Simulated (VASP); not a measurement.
Given:

```
CaF2
1.0
    0.00000     2.75840     2.75840
    2.75840     0.00000     2.75840
    2.75840     2.75840     0.00000
Ca F
1 2
Direct
  0.00453   0.00453   0.99547
  0.25000   0.25000   0.25000
  0.75000   0.75000   0.75000
```

Method: PBE GGA, VASP's PBE PAW potentials (set 64) (plane waves; VASP). Settings: 600 eV cut-off, 8×8×8 Γ-centred mesh, Gaussian smearing of 0.050 eV, potentials Ca_sv F.

Task: Which forces act on the atoms, in eV/Å?

Result: 
| atom | Fx | Fy | Fz |
|---|---|---|---|
| Ca1 | 0.000 | 0.000 | -0.098 |
| F2 | 0.000 | 0.000 | 0.049 |
| F3 | 0.000 | 0.000 | 0.049 |

Task: Give the stress tensor in GPa (positive for a compressed cell).

Result: 
```
-0.12   0.00   0.00
 0.00  -0.12   0.00
 0.00   0.00  -0.13
```
The pressure is its mean diagonal, -0.13 GPa.

The compound is CaF2 in the fluorite structure. This cell was strained or had an atom moved on purpose.
